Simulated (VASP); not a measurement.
Energy against volume of TaC (rock salt). Method: r2SCAN meta-GGA, VASP's PBE PAW potentials (set 64) (plane waves; VASP). Run with 520 eV cut-off, 14×14×14 Γ-centred mesh, first-order Methfessel-Paxton smearing of 0.10 eV, potentials Ta_pv C.

```tsv
V (Å³/atom)	E (eV/atom)
10.812	-29.91469
11.146	-29.92616
11.480	-29.91640
11.815	-29.88848
```

Fit these four points and predict the energy of the run at 10.477 Å³/atom.

A cubic in V^(−2/3), the third-order Birch-Murnaghan form, passes through the four points with V0 = 11.15 Å³/atom and B0 = 338 GPa, and gives -29.8781 eV/atom there. The run gave -29.8784 eV/atom, -0.3 meV/atom from the fit; all five points give B0 = 338 GPa.

The compound is TaC in the rock salt structure. It was relaxed first.
